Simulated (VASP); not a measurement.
# C₂H₂S: convergence, NMR shieldings

C₂H₂S, molecule in box, 5 atoms in the cell. PBE, GIPAW shieldings; PAW potentials C, S, H (PBE set). VASP 6.6.1.

Wanted: isotropic shielding within 1 ppm; span within 2 ppm.

Isolated molecule: yes.

POSCAR of the starting run:
```
H2C2S
1.0
   12.0800000000      0.0000000000      0.0000000000
    0.0000000000      9.5600000000      0.0000000000
    0.0000000000      0.0000000000      8.2100000000
C S H
2 1 2
Direct
    0.4188451929      0.4281537646      0.5031303289
    0.5179759942      0.4405282469      0.5060779537
    0.6568998253      0.4432583640      0.5130572473
    0.3310968551      0.4185930962      0.5002436054
    0.6689031449      0.5814069038      0.4869427527
```

The series start from ENCUT (eV): 600; Vacuum around the molecule (Å): 8; EDIFF (eV): 1e-8; PREC: Accurate; Projectors: LREAL = F, NLSPLINE = T; LNMR_SYM_RED: yes; ALGO: Normal. Each series keeps the choices made before it, and each single choice may use up half of a tolerance.

## ENCUT (eV)

| ENCUT (eV) | Isotropic shielding, largest deviation (ppm) | Span, largest deviation (ppm) |
|---|---|---|
| 400 | 1.8 | 2.7 |
| 500 | 1.3 | 1.4 |
| 600 | 1.2 | 1.4 |
| 700 | 0.6 | 0.7 |
| 800 | 0.2 | 0.3 |
| 1000 (reference) | 0.0 | 0.0 |

Chosen: 800, the loosest value from which every tighter one stays within half of the tolerance.

## Vacuum around the molecule (Å)

| Vacuum around the molecule (Å) | Isotropic shielding, largest deviation (ppm) | Span, largest deviation (ppm) | Time (s) |
|---|---|---|---|
| 6 | 25.1 | 17.9 | 118 |
| 8 | 2.3 | 1.6 | 253 |
| 10 | 0.3 | 0.2 | 559 |
| 12 (reference) | 0.0 | 0.0 | 824 |

Chosen: 10.

## EDIFF (eV)

| EDIFF (eV) | Isotropic shielding, largest deviation (ppm) | Span, largest deviation (ppm) |
|---|---|---|
| 0.0001 | 5.5 | 8.3 |
| 1e-5 | 0.5 | 2.0 |
| 1e-6 | 0.3 | 0.5 |
| 1e-7 | 0.0 | 0.1 |
| 1e-8 (reference) | 0.0 | 0.0 |
| 1e-9 | no result | no result |

Chosen: 1e-6, the loosest value from which every tighter one stays within half of the tolerance (runs without a result left aside).

## PREC

| PREC | Isotropic shielding, largest deviation (ppm) | Span, largest deviation (ppm) | Time (s) |
|---|---|---|---|
| Accurate | 0.0 | 0.0 | 362 |
| Normal | 0.0 | 0.0 | 211 |

Chosen: Normal, the fastest of those that stay within half of the tolerance.

## Projectors

| Projectors | Isotropic shielding, largest deviation (ppm) | Span, largest deviation (ppm) |
|---|---|---|
| LREAL = F, NLSPLINE = T | 0.0 | 0.0 |
| LREAL = Auto | 0.0 | 0.0 |
| LREAL = F, NLSPLINE = F | 0.0 | 0.0 |

Chosen: LREAL = F, NLSPLINE = T.

## LNMR_SYM_RED

| LNMR_SYM_RED | Isotropic shielding, largest deviation (ppm) | Span, largest deviation (ppm) | Time (s) |
|---|---|---|---|
| yes | 0.0 | 0.0 | 211 |
| no | 0.0 | 0.0 | 191 |

Chosen: yes.

## All choices together

| Input | Isotropic shielding, largest deviation (ppm) | Span, largest deviation (ppm) | Time (s) |
|---|---|---|---|
| defaults but for LCHIMAG (naive) | 7.5 | 4.9 | 24 |
| chosen settings | 0.5 | 0.6 | 211 |
| reference settings throughout | 0.0 | 0.0 | 1205 |

The tolerance is met.

Values of the reference run: Isotropic shielding: 96.11, 110.5, 595.4, 27.62, 28.36 ppm; Span: 236, 282.3, 407, 15.92, 15.52 ppm.

## The input

INCAR:
```
SYSTEM = H2C2S
  GGA = PE
  PREC = Normal
  ENCUT = 800
  EDIFF = 1E-6
  LREAL = .FALSE.
  LASPH = .TRUE.
  ALGO = Normal
  NELM = 120
  LWAVE = .FALSE.
  LCHARG = .FALSE.
  LCHIMAG = .TRUE.
  LNMR_SYM_RED = .TRUE.
  NLSPLINE = .TRUE.
  ISMEAR = 0
  SIGMA = 0.01
```

KPOINTS:
```
k-points
0
Gamma
  1 1 1
```

POSCAR:
```
H2C2S
1.0
   14.0800000000      0.0000000000      0.0000000000
    0.0000000000     11.5600000000      0.0000000000
    0.0000000000      0.0000000000     10.2100000000
C S H
2 1 2
Direct
    0.4303728643      0.4405839092      0.5025171401
    0.5154225859      0.4508174775      0.5048873653
    0.6346129183      0.4530752561      0.5104995103
    0.3550887791      0.4326773356      0.5001958864
    0.6449112209      0.5673226644      0.4895004897
```

Commands:
```
cat potpaw_PBE.64/C/POTCAR potpaw_PBE.64/S/POTCAR potpaw_PBE.64/H/POTCAR > POTCAR
mpirun -np 4 vasp_std > vasp.out
```

The chosen input took VASP 6.6.1 211 s on 4 cores (Intel Xeon Platinum 8259CL @ 2.50GHz (Skylake/Cascade Lake)), a shared host.

## An input that fails: step DQ far too long

It runs to its end, but against the unchanged starting input it is off by 35.2 ppm in the isotropic shielding, 42.6 ppm in the span.

Changes against the starting input:
```
+ DQ = 0.1
```
